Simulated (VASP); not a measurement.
Mg2Sn (antifluorite) is relaxed at rising pressure, each step from the one before. Symmetry mostly holds the structure type, and other phases were not tried. The mesh follows the cell, and a change of mesh leaves a small step in the series.

```
CELL_PARAMETERS angstrom
      0.00000     3.40538     3.40538
      3.40538     0.00000     3.40538
      3.40538     3.40538     0.00000
ATOMIC_POSITIONS crystal
  Mg 0.25000 0.25000 0.25000
  Mg 0.75000 0.75000 0.75000
  Sn 0.00000 0.00000 0.00000
```

Method: PBE GGA, VASP's PBE PAW potentials (set 64) (plane waves; VASP). Run with 500 eV cut-off, 8×8×8 Γ-centred mesh, first-order Methfessel-Paxton smearing of 0.10 eV, potentials Mg Sn_d.

Unless said otherwise, spin-orbit coupling is left out, though it shifts the bands of the heavy elements here.

| P (GPa) | V (Å³/atom) | H − H(0) (eV/atom) | space group | gap on the mesh (eV) | k-mesh |
|---|---|---|---|---|---|
| 0 | 26.33 | 0.000 | Fm-3m | 0.00 | 8×8×8 |
| 5 | 23.81 | 0.779 | Fm-3m | 0.00 | 8×8×8 |
| 10 | 22.18 | 1.496 | Fm-3m | 0.00 | 8×8×8 |
| 20 | 19.99 | 2.807 | Fm-3m | 0.00 | 9×9×9 |
| 30 | 18.53 | 4.006 | Fm-3m | 0.00 | 9×9×9 |
| 45 | 16.97 | 5.663 | Fm-3m | 0.00 | 9×9×9 |

Pressures at which the relaxation failed are left out.

The compound is Mg2Sn in the antifluorite structure.
